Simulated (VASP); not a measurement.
VASP ran on this input.

File POSCAR:
```
KF
1
    0.0000000000     2.6750000000     2.6750000000
    2.6750000000     0.0000000000     2.6750000000
    2.6750000000     2.6750000000     0.0000000000
K F
1 1
Selective dynamics
Direct
 -0.0130841121   0.0130841121   0.0317757009 F F F
  0.5000000000   0.5000000000   0.5000000000 F F F
```

**INCAR**
```
SYSTEM = KF
PREC = Accurate
ENCUT = 520
EDIFF = 1E-6
NELM = 100
ALGO = Normal
LREAL = .FALSE.
LASPH = .TRUE.
ISMEAR = 0
SIGMA = 0.05
GGA = PE
LWAVE = .FALSE.
LCHARG = .FALSE.
ISIF = 2
IBRION = 2
NSW = 40
EDIFFG = -0.01
```

File KPOINTS:
```
Automatic mesh
0
Gamma
7 7 7
0 0 0
```

POTCAR, in this order: K_sv F (PBE.64 set). Program: vasp_std.

Output of the run:

File standard output:
```
 POSCAR found type information on POSCAR K F
 POSCAR found :  2 types and       2 ions
 Reading from existing POTCAR
 Reading from existing POTCAR
 LDA part: xc-table for (Slater+PW92), standard interpolation
 POSCAR, INCAR and KPOINTS ok, starting setup
 WAVECAR not read
 entering main loop
       N       E                     dE             d eps       ncg     rms          rms(c)
DAV:   1     0.106065871724E+03    0.10607E+03   -0.82002E+03  2400   0.126E+03
DAV:   2    -0.499938096975E+01   -0.11107E+03   -0.10327E+03  3080   0.324E+02
DAV:   3    -0.937468358377E+01   -0.43753E+01   -0.43578E+01  3100   0.606E+01
DAV:   4    -0.954326809477E+01   -0.16858E+00   -0.16848E+00  3700   0.101E+01
DAV:   5    -0.954557250649E+01   -0.23044E-02   -0.23044E-02  3064   0.117E+00    0.635E+00
DAV:   6    -0.830385545372E+01    0.12417E+01   -0.44076E+00  2664   0.186E+01    0.385E+00
DAV:   7    -0.827762448204E+01    0.26231E-01   -0.12192E-01  3300   0.318E+00    0.233E+00
DAV:   8    -0.827507230596E+01    0.25522E-02   -0.54668E-02  2616   0.279E+00    0.205E-01
DAV:   9    -0.827664387881E+01   -0.15716E-02   -0.61166E-03  3328   0.654E-01    0.119E-01
DAV:  10    -0.827723308125E+01   -0.58920E-03   -0.93541E-04  2696   0.310E-01    0.576E-02
DAV:  11    -0.827733573235E+01   -0.10265E-03   -0.35746E-04  2588   0.158E-01    0.200E-02
DAV:  12    -0.827732766093E+01    0.80714E-05   -0.60508E-05  3136   0.671E-02    0.651E-03
DAV:  13    -0.827732736996E+01    0.29097E-06   -0.49092E-06  2640   0.223E-02
   1 F= -.82773274E+01 E0= -.82773274E+01  d E =-.827733E+01
 reached required accuracy - stopping structural energy minimisation
```

### OUTCAR
```
------------------------ aborting loop because EDIFF is reached ----------------------------------------
  FORCE on cell =-STRESS in cart. coord.  units (eV):
  Direction    XX          YY          ZZ          XY          YZ          ZX
  --------------------------------------------------------------------------------------
  Total        0.4841838      0.3320117      0.3007845     -0.0178734      0.0000000      0.0000000
  in kB       20.2637347     13.8951308     12.5882300     -0.7480270      0.0000000      0.0000000
  external PRESSURE =      15.5823652 kB  Pullay stress =       0.0000000 kB
  volume of cell :       38.28
      direct lattice vectors                 reciprocal lattice vectors
     0.000000000  2.675000000  2.675000000    -0.186915888  0.186915888  0.186915888
     2.675000000  0.000000000  2.675000000     0.186915888 -0.186915888  0.186915888
     2.675000000  2.675000000  0.000000000     0.186915888  0.186915888 -0.186915888
  FREE ENERGIE OF THE ION-ELECTRON SYSTEM (eV)
  ---------------------------------------------------
  free  energy   TOTEN  =        -8.2773273700 eV

  energy  without entropy=       -8.2773273699  energy(sigma->0) =       -8.27732737

 reached required accuracy - stopping structural energy minimisation
```
(Selected blocks of OUTCAR.)

Problem. The run ends quietly. Is anything wrong with it?

Solution. The cause: selective dynamics freezes every atom. The run ends without an error. Against the sound run, the energy per atom (σ→0) rises by 0.007 eV/atom; the pressure rises by 0.28 GPa; the band gap hardly moves. To mend it, correct POSCAR.
**POSCAR**
```
KF
1
    0.0000000000     2.6750000000     2.6750000000
    2.6750000000     0.0000000000     2.6750000000
    2.6750000000     2.6750000000     0.0000000000
K F
1 1
Direct
 -0.0130841121   0.0130841121   0.0317757009
  0.5000000000   0.5000000000   0.5000000000
```
The mended run (PBE GGA, plane waves, VASP's PBE PAW potentials (set 64)) converges, and its OSZICAR ends with
```
   5 F= -.82913792E+01 E0= -.82913792E+01  d E =-.140518E-01
```

The compound is KF in the rock salt structure. The cell was not relaxed at this level, atoms are displaced from their ideal sites.
